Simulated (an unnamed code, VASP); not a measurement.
## W2C: VASP beside the unnamed code

Wanted: the spread between two codes on one cell, functional and k mesh. The cell is taken from a series of runs on this material, whose earlier steps may have relaxed, scaled, displaced or heated it; both programs get it as it stands.

Program: the unnamed code. Level of theory: plane waves, with VASP 6.6.1 beside it; PBE. Results are calculated unless marked as measured.

## Step 1: The structure

The cell holds 3 atoms: 1 C and 2 W. Cell: a = 3.018 Å, b = 3.018 Å, c = 28.600 Å, α = 90.0°, β = 90.0°, γ = 120.0°. Vacuum lies along c.

## Step 2: unnamed code: zone-centre phonons, PBE

The unnamed code runs on its PAW soft_1 files.

Second derivatives magnify differences that forces hide, and they need a tight electronic threshold.

Input file input.yaml:

```yaml
crystal:
  lattice:
    - [3.0176247398, 0.0, 0.0]
    - [-1.5088123699, 2.6133396837, 0.0]
    - [0.0, 0.0, 28.6]
  atoms:
    - { symbol: C, position: [0.0, 0.0, 0.3496503497] }
    - { symbol: W, position: [0.3333333333, 0.6666666667, 0.3908617658] }
    - { symbol: W, position: [0.6666666667, 0.3333333333, 0.3084389336] }
  periodic: [true, true, false]
kpoints:
  mp_grid: { grid: [18, 18, 1] }
hamiltonian:
  xc: pbe
  pseudopotentials: { kind: paw, paw: { folder: soft_1 } }
scf:
  occupations: { method: methfessel_paxton, width: 0.2 }
output:
  eigenvalues: true
phonons:
  method: dfpt
```

Launch:

```console
$ dft run input.yaml --threads 4 --pin off --max-ram 16384MiB --backend cpu --events-out ev --progress --plain --runs-dir out
```

Numbers of over 12 decimals in the logs are rounded to 6 here.

Log:

```text
Warning: crystal.symmetry: narrowed to the stabiliser of the run's FFT grids — unitary ops 12 → 6. A phonons.method: dfpt run fills in the rows of the dynamical matrix that it does not solve by its symmetry operations, which is exact only for operations that map its FFT grids onto themselves: filled in by any other, the frequencies could depend on the order in which like atoms are typed, or, by more than the grids' own error, on where the crystal sits among the grids' points. Excluded: 6 operations. The run can therefore solve more perturbations, solve them on more k-points, or both, and cost more. [rest of the remark cut]
Engine: dft, aarch64-unknown-linux-gnu
Pseudopotentials: kind: paw
Pseudopotential: C, paw, valence charge 4, recommended cutoff 420 eV (normal), soft_1/C.paw
Pseudopotential: W, paw, valence charge 14, recommended cutoff 420 eV (normal), soft_1/W.paw
Functional definition: PBE
  parameter kappa = 0.804
  parameter beta = 0.066725
  exchange = pbe_x(kappa = kappa, mu = beta*pi^2/3)
  correlation = pbe_c(beta = beta)
Crystal: 3 atoms, lattice volume = 225.542 Å³
Basis set: ecut = 420 eV, 4307 PW (Γ), exchange–correlation on 48×48×384 points (8 copies of the dense FFT grid, shifted against one another)
Bands: 20, of which v1, the nominal top of the filled ones, is band 16 counted from 1 (15 counted from 0)
Symmetry: 12 space group operations
k-points: 91 of 324 (irreducible under 2 space group operations, time reversal used)
Non-local potential: C, projectors of the file, l = 0: 2, l = 1: 2, l = 2: 1
Non-local potential: W, projectors of the file, l = 0: 3, l = 1: 2, l = 2: 2, l = 3: 1
PAW form: soft (Blöchl's): semilocal exchange-correlation on the pseudo side does not see the compensation charge
PAW one-centre angular grid: C, 110 points (default); XC on 64 Gauss nodes
PAW one-centre angular grid: W, 590 points (default); XC on 64 Gauss nodes
Initial density: superposition of atomic densities (neutral atoms: chi_scale 0, normalization atom)
Initial wavefunctions: pseudopotential atomic-orbital guess
Functional: x = pbe(κ = 0.804, μ = 0.219515), c = pbe(β = 0.066725)
SCF iter   1: F=—  HF=-21022.495022 eV  |F-HF|=—  |Δ(HF+E_count)|=         —  Δρ=5.05e-2  dr2=1.36e1  ethr=3.10e-3  ⟨swp⟩=10.9  Hψ=14624  notcnv=0
preconditioner: auto → LDOS  [metal: Δε(μ)=0.033 eV  Ē_g=7.596 eV  σ=0.200 eV  W_gap=0.14  n_scr=16 (ndim 8)  ℏωp=9.9 eV  f_vac=0.747  D(μ)=2.79/eV (n_scr^D=12)  β→1.0]
SCF iter   2: F=—  HF=-21019.841048 eV  |F-HF|=—  |Δ(HF+E_count)|=    2.65e0  S|Δr|=    0.00e0  Δρ=1.91e-2  dr2=1.46e0  ethr=3.10e-3  ⟨swp⟩=5.3  Hψ=6697  notcnv=0
SCF iter   3: F=—  HF=-21019.650291 eV  |F-HF|=—  |Δ(HF+E_count)|=   1.91e-1  S|Δr|=    0.00e0  Δρ=5.41e-3  dr2=1.60e-1  ethr=3.10e-3  ⟨swp⟩=3.7  Hψ=5307  notcnv=0
SCF iter   4: F=—  HF=-21019.611437 eV  |F-HF|=—  |Δ(HF+E_count)|=   3.89e-2  S|Δr|=    0.00e0  Δρ=1.24e-3  dr2=3.89e-3  ethr=5.01e-4  ⟨swp⟩=3.6  Hψ=4512  notcnv=0
SCF iter   5: F=—  HF=-21019.612656 eV  |F-HF|=—  |Δ(HF+E_count)|=   1.22e-3  S|Δr|=    0.00e0  Δρ=2.72e-4  dr2=1.69e-4  ethr=1.22e-5  ⟨swp⟩=3.5  Hψ=4249  notcnv=0
SCF iter   6: F=—  HF=-21019.612742 eV  |F-HF|=—  |Δ(HF+E_count)|=   8.67e-5  S|Δr|=    0.00e0  Δρ=7.30e-5  dr2=2.16e-5  ethr=5.29e-7  ⟨swp⟩=3.9  Hψ=4483  notcnv=0
SCF iter   7: F=—  HF=-21019.612756 eV  |F-HF|=—  |Δ(HF+E_count)|=   1.40e-5  S|Δr|=    0.00e0  Δρ=2.43e-5  dr2=1.62e-6  ethr=6.75e-8  ⟨swp⟩=3.6  Hψ=3824  notcnv=0
SCF iter   8: F=—  HF=-21019.612874 eV  |F-HF|=—  |Δ(HF+E_count)|=   1.18e-4  S|Δr|=    0.00e0  Δρ=5.88e-6  dr2=5.46e-8  ethr=5.07e-9  ⟨swp⟩=3.5  Hψ=4012  notcnv=0
SCF iter   9: F=—  HF=-21019.612874 eV  |F-HF|=—  |Δ(HF+E_count)|=   1.56e-7  S|Δr|=    0.00e0  Δρ=1.34e-6  dr2=2.58e-9  ethr=1.70e-10  ⟨swp⟩=3.9  Hψ=4629  notcnv=0
SCF iter  10: F=—  HF=-21019.612874 eV  |F-HF|=—  |Δ(HF+E_count)|=   4.32e-9  S|Δr|=    0.00e0  Δρ=1.49e-7  dr2=4.16e-11  ethr=8.07e-12  ⟨swp⟩=3.9  Hψ=4780  notcnv=0
SCF iter  11: F=-21019.612874 eV  HF=-21019.612874 eV  |F-HF|=6.55e-11  |Δ(HF+E_count)|=  9.31e-10  S|Δr|=    0.00e0  Δρ=3.82e-8  dr2=3.54e-12  ethr=1.00e-12  ⟨swp⟩=16.6  Hψ=17366  notcnv=0
SCF 1 converged in 11 iterations: F = -21019.612874 eV  dr2 = 3.54e-12
  greatest PAW one-centre occupation: 0.999 electrons in one spin orbital (limit 2), on the W atom at site 2 (counted from 0), in its partial waves of l = 0
DFPT response loops at Γ: preconditioner auto → none (partly filled bands, converged f_vac=0.750); β = 0.50; Broyden in place of MSR1
SCF converged after 11 iterations
Stability not checked: this state was not tested for a lower state beside it, because cold or Methfessel-Paxton smearing, or corrected tetrahedra, fill the levels in a way that the test cannot read (fill_not_monotonic; see scf.lower_state_search)
Free energy (F): -21019.612874 eV
Harris-Foulkes:  -21019.612874 eV  (|F-HF|=6.55e-11)
Internal energy: -21019.617069 eV  (E = F + TS)
E sigma→0 (E₀):  -21019.613923 eV
Entropy (-TS):   0.004195 eV (1.398 meV/atom)
Fermi energy:    -5.019471 eV
Step filling:    the computed levels leave a gap of 0.0000 eV = 0.0 smearing widths at the electron count; against every level under it full and every level over it empty, smearing changes F+E_penalty+E_count by +1.445 meV and its σ→0 estimate by +0.396 meV
--- Per-component energies (eV) ---
  E_band       = -1005.355747
  E_kinetic    = 926.070260
  E_local      = -69091.286906  (includes V_loc(G=0)·N_el)
  E_nonlocal   = -26.966786
  E_hartree    = 34017.374525
  E_xc         = -579.301473
  E_vxc        = -516.552451  (∫ρ·V_xc dr)
  E_paw        = -17255.026017  (= ΣΔE_a)
  E_vpaw       = -331.368965  (= ΣTr[D̂ρ^β])
  E_aug_tail   = 0.000306  (compensation charges beyond the density's cutoff)
  E_ewald      = 30989.519022
  E_smearing   = 0.004195  (= −TS)
  E_closure    = -0.000000  (closes the sum)
  Σ components = -21019.612874   (vs F -21019.612874, Δ=0.00e0)
--- Band table (eV; the first three rows and the last of 91) ---
  k-point 0: bands = [... 12 lower, -7.5268, -6.5066, -6.5066, -6.2463, -6.2117, -4.7071, -4.7071, -3.4789]
  k-point 1: bands = [... 12 lower, -7.5050, -6.7402, -6.4325, -6.1892, -6.1500, -4.7883, -4.7510, -3.4399]
  k-point 2: bands = [... 12 lower, -7.4864, -7.1144, -6.4070, -6.2186, -5.9112, -4.8082, -4.7996, -3.3263]
  k-point 90: bands = [... 12 lower, -8.0635, -7.2302, -6.5752, -5.3474, -4.0759, -3.4382, -2.4328, -2.2318]
--- Phonons (Γ-DFPT): 6 representative perturbations + reference, on 91 of 324 k-points (Σ response iterations 32) ---
  ASR residual: 5.541e-5 → 0.000e0 eV/Å²; symmetrization residual: 6.434e-6 eV/Å²
  The last average, over the group as it would stand without the narrowing to the FFT grids, took up to 2.462e-6 eV/Å² of the zone centre's force constants
  ASR residual per site (eV/Å²): 1.93e-5 5.54e-5 5.54e-5
  Γ frequencies (cm⁻¹): 0.00 0.00 0.00 120.14 120.14 162.63 649.86 649.86 656.05
  non-analytic LO–TO correction: not included (Born effective charges unavailable; polar crystals: no LO–TO splitting at Γ)
```

It took 84 s on 4 threads of Arm Neoverse V2, shared host; peak memory 1.5 GiB.

The column dr2 measures how far the density is from self-consistency, as an energy; F and HF (Harris–Foulkes) agree once it is small.

[end of part 1 of 2]

[Lines on the potential files, build, host, timing and source positions are cut from VASP's logs without a mark.]

[Logs are printed without paths, hosts, clocks, repeated set-up lines and the standing remarks that a program may print on its own settings, such as how far it seeks lower states.]

[Hosts, paths, dates, database ids (printed as entryN), source tags and the programs' standing remarks are cut or masked in the printed files.]

[VASP runs that did not converge can be left out without a line of their own.]
